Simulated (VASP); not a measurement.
A cell of P (black) near equilibrium:

```
CELL_PARAMETERS angstrom
      1.65765    -5.56974     0.00000
      1.65765     5.56974     0.00000
      0.00000     0.00000     4.54565
ATOMIC_POSITIONS crystal
  P  0.09503 0.90497 0.91373
  P  0.40497 0.59503 0.41373
  P  0.59503 0.40497 0.58627
  P  0.90497 0.09503 0.08627
```

Level of theory: PBE GGA, VASP's PBE PAW potentials (set 64) (plane waves; VASP).

Without a dispersion term in the relaxation, distances and binding between the weakly bound layers, chains or molecules are unreliable, and so is what depends on them.

| run | ΔE (meV/atom) | σxx | σyy | σzz | largest shear component, with its sign (GPa) | largest force (eV/Å) | gap (eV) |
|---|---|---|---|---|---|---|---|
| as it is | 0.0 | -0.11 | 0.18 | -0.14 | 0.00 | 0.017 | 0.13 |
| after one change | 2.6 | -0.30 | -1.11 | -0.44 | -0.08 | 0.409 | 0.12 |
Stress is in GPa, positive when the cell is compressed; gaps are those on the k-mesh, and 0.00 means metallic.

Question: What was changed between the two runs?
(A) atom 3 (P) moved by -0.050 Å along y
(B) atom 1 (P) moved by -0.200 Å along x
(C) isotropic strain of -0.5 %
(D) uniaxial strain of -4.0 % along y

Answer: A, atom 3 (P) moved by -0.050 Å along y

The compound is P in the black structure.
